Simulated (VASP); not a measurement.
A convergence study with VASP on Ag (fcc): one setting is varied, all else stays as given below, so the limit is that of these other settings. Each run relaxes cell and ions from the cell shown.

```
CELL_PARAMETERS angstrom
      0.00000     2.04500     2.04500
      2.04500     0.00000     2.04500
      2.04500     2.04500     0.00000
ATOMIC_POSITIONS crystal
  Ag 0.00000 0.00000 0.00000
```

Computed with LDA (Ceperley-Alder, Perdew-Zunger), VASP's LDA PAW potentials (set 64) (plane waves; VASP). The tightest run used: 550 eV cut-off, 20×20×20 Γ-centred mesh, first-order Methfessel-Paxton smearing of 0.10 eV, potentials Ag.

Q: The settings run are 2×2×2 mesh; 3×3×3 mesh; 4×4×4 mesh; 5×5×5 mesh; 6×6×6 mesh; 7×7×7 mesh; 8×8×8 mesh; 9×9×9 mesh; 10×10×10 mesh; 11×11×11 mesh; 12×12×12 mesh; 14×14×14 mesh; 15×15×15 mesh; 16×16×16 mesh; 17×17×17 mesh; 18×18×18 mesh; 19×19×19 mesh; 20×20×20 mesh. From which on does the relaxed volume stay within 0.1 Å³/atom of the tightest run?

A: From 7×7×7 mesh on: it is off by 0.051 there and by no more than 0.1 in any finer run, while 6×6×6 mesh is off by 0.107.
```json
[
 {"setting": "2×2×2 mesh", "relaxed volume (Å³/atom)": "19.275", "E (eV/atom)": "-1.8024", "irreducible k-points": "3", "difference judged (Å³/atom)": "3.242"},
 {"setting": "3×3×3 mesh", "relaxed volume (Å³/atom)": "15.622", "E (eV/atom)": "-4.1311", "irreducible k-points": "4", "difference judged (Å³/atom)": "0.412"},
 {"setting": "4×4×4 mesh", "relaxed volume (Å³/atom)": "16.200", "E (eV/atom)": "-3.5887", "irreducible k-points": "8", "difference judged (Å³/atom)": "0.166"},
 {"setting": "5×5×5 mesh", "relaxed volume (Å³/atom)": "15.915", "E (eV/atom)": "-3.9086", "irreducible k-points": "10", "difference judged (Å³/atom)": "0.118"},
 {"setting": "6×6×6 mesh", "relaxed volume (Å³/atom)": "16.141", "E (eV/atom)": "-3.7055", "irreducible k-points": "16", "difference judged (Å³/atom)": "0.107"},
 {"setting": "7×7×7 mesh", "relaxed volume (Å³/atom)": "15.982", "E (eV/atom)": "-3.8362", "irreducible k-points": "20", "difference judged (Å³/atom)": "0.051"},
 {"setting": "8×8×8 mesh", "relaxed volume (Å³/atom)": "16.113", "E (eV/atom)": "-3.7469", "irreducible k-points": "29", "difference judged (Å³/atom)": "0.079"},
 {"setting": "9×9×9 mesh", "relaxed volume (Å³/atom)": "16.008", "E (eV/atom)": "-3.8028", "irreducible k-points": "35", "difference judged (Å³/atom)": "0.025"},
 {"setting": "10×10×10 mesh", "relaxed volume (Å³/atom)": "16.050", "E (eV/atom)": "-3.7658", "irreducible k-points": "47", "difference judged (Å³/atom)": "0.017"},
 {"setting": "11×11×11 mesh", "relaxed volume (Å³/atom)": "15.979", "E (eV/atom)": "-3.7877", "irreducible k-points": "56", "difference judged (Å³/atom)": "0.055"},
 {"setting": "12×12×12 mesh", "relaxed volume (Å³/atom)": "16.032", "E (eV/atom)": "-3.7764", "irreducible k-points": "72", "difference judged (Å³/atom)": "0.001"},
 {"setting": "14×14×14 mesh", "relaxed volume (Å³/atom)": "16.017", "E (eV/atom)": "-3.7828", "irreducible k-points": "104", "difference judged (Å³/atom)": "0.016"},
 {"setting": "15×15×15 mesh", "relaxed volume (Å³/atom)": "16.007", "E (eV/atom)": "-3.7796", "irreducible k-points": "120", "difference judged (Å³/atom)": "0.026"},
 {"setting": "16×16×16 mesh", "relaxed volume (Å³/atom)": "16.025", "E (eV/atom)": "-3.7834", "irreducible k-points": "145", "difference judged (Å³/atom)": "0.008"},
 {"setting": "17×17×17 mesh", "relaxed volume (Å³/atom)": "16.005", "E (eV/atom)": "-3.7789", "irreducible k-points": "165", "difference judged (Å³/atom)": "0.028"},
 {"setting": "18×18×18 mesh", "relaxed volume (Å³/atom)": "16.034", "E (eV/atom)": "-3.7848", "irreducible k-points": "195", "difference judged (Å³/atom)": "0.001"},
 {"setting": "19×19×19 mesh", "relaxed volume (Å³/atom)": "16.008", "E (eV/atom)": "-3.7789", "irreducible k-points": "220", "difference judged (Å³/atom)": "0.026"},
 {"setting": "20×20×20 mesh", "relaxed volume (Å³/atom)": "16.033", "E (eV/atom)": "-3.7849", "irreducible k-points": "256", "difference judged (Å³/atom)": "0.000"}
]
```

The compound is Ag in the fcc structure.
